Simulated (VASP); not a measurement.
These are LDA (Ceperley-Alder, Perdew-Zunger), VASP's LDA PAW potentials (set 64) (plane waves; VASP) values and carry that method's errors.

The input files of a VASP run:

### POSCAR
```
As2Se3
1
    4.5355870000     0.0000000000     0.0000000000
    0.0000000000    10.4804870000     0.0000000000
   -4.4371690000     0.0000000000    12.1741620000
As Se
8 12
Direct
  0.3803500000   0.1973800000   0.2633700000
  0.6196500000   0.8026200000   0.7366300000
  0.6196500000   0.6973800000   0.2366300000
  0.3803500000   0.3026200000   0.7633700000
  0.1088500000   0.3219000000   0.4849400000
  0.8911500000   0.6781000000   0.5150600000
  0.8911500000   0.8219000000   0.0150600000
  0.1088500000   0.1781000000   0.9849400000
  0.8689100000   0.1242500000   0.4009000000
  0.1310900000   0.8757500000   0.5991000000
  0.1310900000   0.6242500000   0.0991000000
  0.8689100000   0.3757500000   0.9009000000
  0.3143000000   0.4003800000   0.3441800000
  0.6857000000   0.5996200000   0.6558200000
  0.6857000000   0.9003800000   0.1558200000
  0.3143000000   0.0996200000   0.8441800000
  0.5486300000   0.2935900000   0.1195700000
  0.4513700000   0.7064100000   0.8804300000
  0.4513700000   0.7935900000   0.3804300000
  0.5486300000   0.2064100000   0.6195700000
```

KPOINTS:
```
K-points
0
G
8 8 8
0 0 0
```

### INCAR
```
# general
SYSTEM  = As2Se3
PREC    = Accurate
ENCUT   = 150
LREAL   = Auto
LASPH   = .TRUE.

# electronic loop
EDIFF   = 1E-04
NELM    = 100
ALGO    = Normal
LMAXMIX = 4

# smearing
ISMEAR  = 1
SIGMA   = 0.5

# ions
ISIF    = 2

# output
LWAVE   = .FALSE.
LCHARG  = .FALSE.
```

POTCAR, in this order: As Se (LDA.64 set). Program: vasp_std.

Output of the run:

**OSZICAR**
```
       N       E                     dE             d eps       ncg     rms          rms(c)
DAV:   1     0.325326957454E+03    0.32533E+03   -0.21986E+04 22852   0.514E+02
DAV:   2    -0.621221508259E+02   -0.38745E+03   -0.37342E+03 28440   0.154E+02
DAV:   3    -0.933790166036E+02   -0.31257E+02   -0.30964E+02 26659   0.475E+01
DAV:   4    -0.944925212056E+02   -0.11135E+01   -0.11069E+01 31720   0.795E+00
DAV:   5    -0.945162088973E+02   -0.23688E-01   -0.23647E-01 28090   0.116E+00    0.200E+01
DAV:   6    -0.932809657360E+02    0.12352E+01   -0.27047E+00 30096   0.416E+00    0.125E+01
DAV:   7    -0.930510930598E+02    0.22987E+00   -0.92373E-01 26597   0.264E+00    0.130E+00
DAV:   8    -0.930459282042E+02    0.51649E-02   -0.57692E-02 29016   0.678E-01    0.559E-01
DAV:   9    -0.930441723119E+02    0.17559E-02   -0.77538E-03 26885   0.254E-01    0.209E-01
DAV:  10    -0.930440155539E+02    0.15676E-03   -0.12091E-03 28536   0.103E-01    0.834E-02
DAV:  11    -0.930440212668E+02   -0.57128E-05   -0.13148E-04 16895   0.410E-02
   1 F= -.93044021E+02 E0= -.93147202E+02  d E =0.309541E+00
```

File OUTCAR:
```
------------------------ aborting loop because EDIFF is reached ----------------------------------------
  FORCE on cell =-STRESS in cart. coord.  units (eV):
  Direction    XX          YY          ZZ          XY          YZ          ZX
  --------------------------------------------------------------------------------------
  Total      -25.3969417    -23.5766550    -26.1281509      0.0000000      0.0000000      0.3297216
  in kB      -70.3133778    -65.2737747    -72.3377866      0.0000000      0.0000000      0.9128594
  external PRESSURE =     -69.3083131 kB  Pullay stress =       0.0000000 kB
  volume of cell :      578.70
      direct lattice vectors                 reciprocal lattice vectors
     4.535587000  0.000000000  0.000000000     0.220478628  0.000000000  0.080358791
     0.000000000 10.480487000  0.000000000     0.000000000  0.095415413  0.000000000
    -4.437169000  0.000000000 12.174162000     0.000000000  0.000000000  0.082141177
 POSITION                                       TOTAL-FORCE (eV/Angst)
 -----------------------------------------------------------------------------------
      0.55649      2.06864      3.20631         0.060326      0.209717      0.083541
     -0.45808      8.41185      8.96785        -0.060326     -0.209717     -0.083541
      1.76051      7.30888      2.88077        -0.060326      0.209717     -0.083541
     -1.66209      3.17160      9.29339         0.060326     -0.209717      0.083541
     -1.65806      3.37367      5.90374         0.071459     -0.160684     -0.067073
      1.75648      7.10682      6.27042        -0.071459      0.160684      0.067073
      3.97506      8.61391      0.18334        -0.071459     -0.160684      0.067073
     -3.87665      1.86657     11.99082         0.071459      0.160684     -0.067073
      2.16216      1.30220      4.88062         0.008855      0.220225     -0.012451
     -2.06374      9.17829      7.29354        -0.008855     -0.220225      0.012451
      0.15485      6.54244      1.20646        -0.008855      0.220225      0.012451
     -0.05643      3.93804     10.96770         0.008855     -0.220225     -0.012451
     -0.10165      4.19618      4.19010         0.009165     -0.302860      0.014211
      0.20007      6.28431      7.98406        -0.009165      0.302860     -0.014211
      2.41865      9.43642      1.89698        -0.009165     -0.302860     -0.014211
     -2.32023      1.04407     10.27718         0.009165      0.302860      0.014211
      1.95781      3.07697      1.45566        -0.129535     -0.162929     -0.018187
     -1.85939      7.40352     10.71850         0.129535      0.162929      0.018187
      0.35920      8.31721      4.63142         0.129535     -0.162929      0.018187
     -0.26078      2.16328      7.54275        -0.129535      0.162929     -0.018187
 -----------------------------------------------------------------------------------
    total drift:                                0.000000     -0.000000      0.000000
  FREE ENERGIE OF THE ION-ELECTRON SYSTEM (eV)
  ---------------------------------------------------
  free  energy   TOTEN  =       -93.0440212668 eV

  energy  without entropy=      -93.3535627497  energy(sigma->0) =      -93.14720176
```
(Selected blocks of OUTCAR.)

At this cut-off the stress carries a Pulay error, which pulls relaxed volumes low.

The structure comes from a computed database's As2Se3 entry, a phase known from measurement. The cell was not relaxed at this level. The run is one of a series of settings (EDIFF = 1E-04, ENCUT = 150, GGA removed, ISMEAR = 1, SIGMA = 0.5, KPOINTS 8×8×8 Γ-centred mesh, POTCAR As Se (LDA.64 set) against the base run), some of them coarse on purpose.
